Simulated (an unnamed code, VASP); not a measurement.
# AlGa3Sb4 (ordered alloy, x = 0.75, built in the cubic cell of 8 atoms (invented)) in two plane-wave programs, part 2 of 2

One calculation is typed for both programs; each brings its own data sets. How far apart do they land? The cell is generated by rule, not measured, and may not be a known phase. The cell is taken from a series of runs on this material, whose earlier steps may have relaxed, scaled, displaced or heated it; both programs get it as it stands.

VASP 6.6.1 and the unnamed code.

So far: The starting structure; VASP: relaxation of cell and atoms, r2SCAN.

### 3. The unnamed code: relaxation of cell and atoms, r2SCAN

Level of this step: the unnamed code beside VASP: Kohn-Sham DFT, plane waves, r2SCAN (unnamed code).

The unnamed code runs on its PAW soft_1 files.

The same cell, functional and mesh now go to the unnamed code, which takes its cutoff from its data sets.

Contents of input.yaml:

```yaml
crystal:
  lattice:
    - [6.1440361324, 0.0, 0.0]
    - [0.0, 6.1440361324, 0.0]
    - [0.0, 0.0, 6.1440361324]
  atoms:
    - { symbol: Ga, position: [0.0, 0.0, 0.5] }
    - { symbol: Ga, position: [0.0, 0.5, 0.0] }
    - { symbol: Ga, position: [0.5, 0.0, 0.0] }
    - { symbol: Al, position: [0.5, 0.5, 0.5] }
    - { symbol: Sb, position: [0.249364197, 0.249364197, 0.750635803] }
    - { symbol: Sb, position: [0.249364197, 0.750635803, 0.249364197] }
    - { symbol: Sb, position: [0.750635803, 0.249364197, 0.249364197] }
    - { symbol: Sb, position: [0.750635803, 0.750635803, 0.750635803] }
kpoints:
  mp_grid: { grid: [4, 4, 4] }
hamiltonian:
  xc: r2scan
  pseudopotentials: { kind: paw, paw: { folder: soft_1 } }
scf:
  occupations: { method: fixed }
output:
  forces: true
  stress: true
  eigenvalues: true
relax:
  adjacent_minimum: "off"
  f_tol: 0.001
  max_steps: 60
  cell: { stress_tol: 0.01 }
```

Command:

```bash
> dft run input.yaml --threads 4 --pin off --max-ram 9216MiB --backend cpu --events-out ev --progress --plain --runs-dir out
```

Numbers of over 12 decimals in the logs are rounded to 6 here.

What it wrote:

```text
Engine: dft, x86_64-unknown-linux-gnu
Pseudopotentials: kind: paw
Pseudopotential: Ga, paw, valence charge 13, recommended cutoff 500 eV (meta_gga), soft_1/Ga.paw
Pseudopotential: Al, paw, valence charge 3, recommended cutoff 500 eV (meta_gga), soft_1/Al.paw
Pseudopotential: Sb, paw, valence charge 15, recommended cutoff 500 eV (meta_gga), soft_1/Sb.paw
Functional definition: r2SCAN
  parameter k0 = 0.174
  parameter k1 = 0.065
  parameter a1 = 4.9479
  exchange = r2scan_x(k0 = k0, k1 = k1, a1 = a1)
  correlation = r2scan_c
Crystal: 8 atoms, lattice volume = 231.932 Å³
Basis set: ecut = 500 eV, 5887 PW (Γ), exchange–correlation on 180×180×180 points (64 copies of the dense FFT grid, shifted against one another)
Bands: 62, of which v1, the nominal top of the filled ones, is band 51 counted from 1 (50 counted from 0)
Symmetry: 24 space group operations
Space group: P-43m (ITA 215), of the structure as read, at distance tolerance 6.1e-5 Å
k-points: 10 of 64 (time reversal used)
Non-local potential: Ga, projectors of the file, l = 0: 2, l = 1: 2, l = 2: 3, l = 3: 1
Non-local potential: Al, projectors of the file, l = 0: 2, l = 1: 2, l = 2: 1
Non-local potential: Sb, projectors of the file, l = 0: 2, l = 1: 2, l = 2: 2, l = 3: 1
PAW form: soft (Blöchl's): semilocal exchange-correlation on the pseudo side does not see the compensation charge
PAW frozen core: Ga, regenerated for the run's functional (the file was generated under x = pbe(κ = 0.804, μ = 0.219515), c = pbe(β = 0.066725))
PAW frozen core: Al, regenerated for the run's functional (the file was generated under x = pbe(κ = 0.804, μ = 0.219515), c = pbe(β = 0.066725))
PAW frozen core: Sb, regenerated for the run's functional (the file was generated under x = pbe(κ = 0.804, μ = 0.219515), c = pbe(β = 0.066725))
PAW one-centre angular grid: Ga, 590 points (default); XC on 160 Gauss nodes
PAW one-centre angular grid: Al, 302 points (default); XC on 160 Gauss nodes
PAW one-centre angular grid: Sb, 590 points (default); XC on 160 Gauss nodes
Initial density: superposition of atomic densities (chi_scale 0.1, normalization cell, long waves kept (reshape's long-wave potential 0.00 eV rms))
Initial wavefunctions: pseudopotential atomic-orbital guess
Functional: x = r2scan, c = r2scan; τ floored in thin density (d = 2e-4 eV/Å³)
iter 1 solved again at ethr=1.84e-3 eV; its pass at ethr=3.10e-3 eV (dr2=1.88e0 eV) is discarded
SCF iter   1: F=—  HF=-37909.728677 eV  |F-HF|=—  |Δ(HF+E_count)|=         —  Δρ=3.56e-2  dr2=1.87e0  dr2_τ=2.20e-2  ethr=1.84e-3  ⟨swp⟩=1.0  Hψ=2723  notcnv=0  defer=55
preconditioner: auto → Resta (q_TF=auto, 2.379 Å⁻¹)  ε∞=2.9  [insulator: Δε(μ)=0.441 eV  Ē_g=13.839 eV  n_scr=56 (ndim 8)  ℏωp=19.2 eV  f_vac=0.001  ε∞_Penn≈2.9]
SCF iter   2: F=—  HF=-37909.856277 eV  |F-HF|=—  |Δ(HF+E_count)|=   1.28e-1  Δρ=1.99e-2  dr2=6.26e-1  dr2_τ=4.27e-3  ethr=1.83e-3  ⟨swp⟩=2.0  Hψ=607  notcnv=0  defer=82
SCF iter   3: F=—  HF=-37909.952077 eV  |F-HF|=—  |Δ(HF+E_count)|=   9.58e-2  Δρ=4.42e-3  dr2=4.63e-2  dr2_τ=4.10e-4  ethr=6.13e-4  ⟨swp⟩=2.0  Hψ=904  notcnv=0  defer=83
SCF iter   4: F=—  HF=-37909.916863 eV  |F-HF|=—  |Δ(HF+E_count)|=   3.52e-2  Δρ=1.73e-3  dr2=5.77e-3  dr2_τ=4.80e-5  ethr=4.54e-5  ⟨swp⟩=3.0  Hψ=942  notcnv=0  defer=86
SCF iter   5: F=—  HF=-37909.919008 eV  |F-HF|=—  |Δ(HF+E_count)|=   2.15e-3  Δρ=3.36e-4  dr2=4.43e-4  dr2_τ=6.40e-6  ethr=5.65e-6  ⟨swp⟩=2.0  Hψ=964  notcnv=0  defer=85
SCF iter   6: F=—  HF=-37909.919132 eV  |F-HF|=—  |Δ(HF+E_count)|=   1.23e-4  Δρ=8.99e-5  dr2=1.49e-5  dr2_τ=2.13e-7  ethr=4.35e-7  ⟨swp⟩=2.0  Hψ=900  notcnv=0  defer=85
SCF iter   7: F=—  HF=-37909.919116 eV  |F-HF|=—  |Δ(HF+E_count)|=   1.53e-5  Δρ=2.46e-5  dr2=1.87e-6  dr2_τ=2.11e-8  ethr=1.46e-8  ⟨swp⟩=2.0  Hψ=911  notcnv=0  defer=57
SCF iter   8: F=-37909.919117 eV  HF=-37909.919117 eV  |F-HF|=2.38e-8  |Δ(HF+E_count)|=   8.44e-7  Δρ=7.09e-6  dr2=8.45e-8  dr2_τ=1.35e-9  ethr=9.80e-11  ⟨swp⟩=13.6  Hψ=3830  notcnv=0
SCF 1 converged in 8 iterations: F = -37909.919117 eV  dr2 = 8.45e-8
  greatest PAW one-centre occupation: 0.994 electrons in one spin orbital (limit 2), on the Sb atom at site 7 (counted from 0), in its partial waves of l = 2
relax step   1: F+E_penalty+E_count = -37909.91911728 eV  Δ(F+E_penalty+E_count) = +0.000e0 eV  max|allowed force component| = 3.359e-3 eV/Å  Δτ_max = 0.0000 Å  P = +0.020 GPa  Ω = 231.932 Å³  (8 SCF iters, dr2 threshold 1.00e-7 eV, accepted)
[...]
relax step   3: F+E_penalty+E_count = -37909.91911490 eV  Δ(F+E_penalty+E_count) = +2.377e-6 eV  max|allowed force component| = 1.206e-4 eV/Å  Δτ_max = 0.0005 Å  P = +0.001 GPa  Ω = 232.013 Å³  energy of the carried Pulay correction = -1.354e-5 eV  (8 SCF iters, accepted)
[...]
relax step   4: F+E_penalty+E_count = -37909.91913224 eV  Δ(F+E_penalty+E_count) = -1.734e-5 eV  max|allowed force component| = 1.208e-4 eV/Å  Δτ_max = 0.0000 Å  P = +0.001 GPa  Ω = 232.013 Å³  stress off target by 1.26e-3 GPa  SCF on the basis re-selected at this cell (its energy is not comparable with the rows above)  (6 SCF iters)
basis re-selected at this cell: Δ(F+E_penalty+E_count) = -1.734e-5 eV, ΔP = +0.000 GPa vs the last step (what re-selecting the basis moved, of the pressure what is left beyond the Pulay correction that the steps carried, after the strain that the cell walked since its last selection, with what the two solves' SCF thresholds leave and, on support functions, any second-order correction that the steps lacked; it is no m [...]
SCF converged after 6 iterations
Free energy (F): -37909.919132 eV
Harris-Foulkes:  -37909.919132 eV  (|F-HF|=0.00e0)
Internal energy: -37909.919132 eV  (E = F + TS)
E sigma→0 (E₀):  -37909.919132 eV
Fermi energy:    7.129906 eV
--- Per-component energies (eV) ---
  E_band       = -1062.731507
  E_kinetic    = 1005.318537
  E_local      = -12539.099456  (includes V_loc(G=0)·N_el)
  E_nonlocal   = 1300.167443
  E_hartree    = 6238.005921
  E_xc         = -565.425126
  E_vxc        = -578.535326  (∫ρ·V_xc dr)
  E_paw        = -24768.699102  (= ΣΔE_a)
  E_vpaw       = -2759.102005  (= ΣTr[D̂ρ^β])
  E_aug_tail   = 0.000271  (compensation charges beyond the density's cutoff)
  E_vtau       = 32.507115  (kinetic-family band-sum trace: ∫τ·v_τ [+ j·A + Jᵃ·Aᵃ] dr)
  E_ewald      = -8580.192543
  E_core_change = 0.004924  (= ΣΔE_core)
  E_smearing   = -0.000000  (= −TS)
  E_closure    = -0.000000  (closes the sum)
  Σ components = -37909.919132   (vs F -37909.919132, Δ=0.00e0)
--- Forces (eV/Å), atoms counted from 1 ---
  atom   1  Ga     0.00000000     0.00000000    -0.00000000
  atom   2  Ga     0.00000000     0.00000000    -0.00000000
  atom   3  Ga     0.00000000     0.00000000    -0.00000000
  atom   4  Al     0.00000000     0.00000000    -0.00000000
  atom   5  Sb    -0.00012079    -0.00012079     0.00012079
  atom   6  Sb    -0.00012079     0.00012079    -0.00012079
  atom   7  Sb     0.00012079    -0.00012079    -0.00012079
  atom   8  Sb     0.00012079     0.00012079     0.00012079
  max |Σ_I F_I| component: 6.89e-17 eV/Å
--- Stress (GPa, compression-positive) ---
        0.001256       0.000000      -0.000000
        0.000000       0.001256       0.000000
       -0.000000       0.000000       0.001256
  P = ⅓ Tr σ = 0.0013 GPa (0.013 kbar)
--- Band table (eV; the first three rows and the last of 10) ---
  k-point 0: bands = [... 47 lower, 4.5804, 7.1299, 7.1299, 7.1299, 7.8230, 8.2355, 8.2355, 8.6508, ... 7 higher]
  k-point 1: bands = [... 47 lower, 4.8151, 5.3474, 6.4771, 6.4771, 8.3137, 9.1383, 9.2444, 9.3013, ... 7 higher]
  k-point 2: bands = [... 47 lower, 5.4537, 5.4537, 5.5363, 5.5363, 8.6253, 8.8284, 10.2234, 10.2538, ... 7 higher]
  k-point 9: bands = [... 47 lower, 5.9962, 6.0384, 6.0384, 6.0384, 7.8479, 7.8479, 7.8479, 8.7723, ... 7 higher]
--- Relaxed structure (3 steps of the walk, 2 accepted, 1 SCFs on fresh bases) ---
  F+E_penalty+E_count = -37909.91913224 eV   max|allowed force component| = 1.208e-4 eV/Å   (the final SCF, on the basis selected at the relaxed cell)
  cell:  # Å, volume = 232.0130 Å³
    - [6.144748, 0, 0]
    - [0.0, 6.144748, 0]
    - [0, 0, 6.144748]
  atoms:
    - { symbol: Ga, position: [0, 0, 0.5] }
    - { symbol: Ga, position: [0, 0.5, 0] }
    - { symbol: Ga, position: [0.5, 0, 0] }
    - { symbol: Al, position: [0.5, 0.5, 0.5] }
    - { symbol: Sb, position: [0.249413, 0.249413, 0.750587] }
    - { symbol: Sb, position: [0.249413, 0.750587, 0.249413] }
    - { symbol: Sb, position: [0.750587, 0.249413, 0.249413] }
    - { symbol: Sb, position: [0.750587, 0.750587, 0.750587] }
```

The job ended after 54 s (4 threads of Intel Xeon at 2.50GHz (Skylake/Cascade Lake), shared host; peak memory 1.1 GiB).

In the SCF lines HF is the Harris–Foulkes energy and dr2 the Hartree energy of the density residual, in eV; the loop may stop once dr2 is under the threshold and the program's other checks hold. Hψ counts applications of the Hamiltonian.

### 4. Side by side

Known differences besides the potentials themselves: VASP keeps PBE cores, the unnamed code makes them for the functional; fixed occupations in the unnamed code, narrow Gaussian smearing in VASP; the data sets hold 102 valence electrons in the unnamed code (on its PAW soft_1 files) and 62 in VASP; the cutoff is 500 eV in the unnamed code and 550 eV in VASP; the unnamed code adds a Pulay correction to the stress that steers its cell, VASP none. Total energies have different zeros and are not compared.

Compared:

| quantity | unnamed code | VASP | difference |
| --- | --- | --- | --- |
| volume (Å³) | 232.01 | 232.35 | -0.15 % |
| edge a after relaxation, in the typed setting (Å) | 6.145 | 6.148 | -0.05 % |

### 5. What came out

```
difference in volume (relaxation of cell and atoms, r2SCAN) : -0.15 %
```

The difference in volume is -0.15 % (relaxation of cell and atoms, r2SCAN), within the 1.2 % picked in this series as the mark of a large difference, as far as the stopping tolerances let one tell. The data sets hold unlike numbers of valence electrons (102 in the unnamed code and 62 in VASP), so part of the differences may come from the potentials. Such differences can come from data sets, numerical settings and the points named under the comparisons, not from the functional's error against experiment.

[Lines on the potential files, build, host, timing and source positions are cut from VASP's logs without a mark.]

[Logs are printed without paths, hosts, clocks, repeated set-up lines and the standing remarks that a program may print on its own settings, such as how far it seeks lower states.]

[Hosts, paths, dates, database ids (printed as entryN), source tags and the programs' standing remarks are cut or masked in the printed files.]

[VASP runs that did not converge can be left out without a line of their own.]
